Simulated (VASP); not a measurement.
Crystal: HfO2.

```xyz
3
Lattice="0.0000 2.6500 2.6500 2.6500 0.0000 2.6500 2.6500 2.6500 0.0000" Properties=species:S:1:pos:R:3 pbc="T T T"
Hf    0.0000    0.0000    0.0000
O     1.3250    1.3250    1.3250
O     3.9750    3.9750    3.9750
```

The cell was built by a generator and needn't be a form met in nature.

Base run:

* Program: VASP 6.6.1
* Functional: LDA
* Potentials or basis: VASP PAW LDA potentials, release 64 (Hf_pv, O)
* Cutoff: 700 eV
* k mesh: 6 × 6 × 6
* Occupations: gaussian, width 0.05 eV
* Spin: no spin polarisation

Its results: band gap on the k mesh 3.24 eV, direct; pressure -36.4 GPa.

Q: After a change of settings the same cell gave: band gap on the k mesh 4.94 eV, direct; pressure -32.1 GPa. Which change was it?
A. functional from LDA to PBEsol; potentials or basis from VASP PAW LDA potentials, release 64 (Hf_pv, O) to VASP PAW PBE potentials, release 64 (Hf_pv, O)
B. functional from LDA to HSE06; potentials or basis from VASP PAW LDA potentials, release 64 (Hf_pv, O) to VASP PAW PBE potentials, release 64 (Hf_pv, O)
C. functional from LDA to PBE; potentials or basis from VASP PAW LDA potentials, release 64 (Hf_pv, O) to VASP PAW PBE potentials, release 64 (Hf_pv, O)

A: B.

Caveats: the pressure on the cell as given is tens of GPa; spin-orbit coupling is left out, which moves the levels of the heavy elements; the PAW data sets were made with another functional, which shifts forces and pressure a little (some runs).

Wall-clock times with 3 atoms in the input: LDA single point, 5.2 s; PBEsol single point, 6.2 s; PBE single point, 7.1 s; HSE06 single point, 20 min. They ran on one MPI rank of Intel Xeon 6975P-C (Granite Rapids). Launch command: `mpirun -np 1 vasp_std > vasp.out`. Each time covers all that its run computed. The hosts were shared with other jobs, which can slow a run.
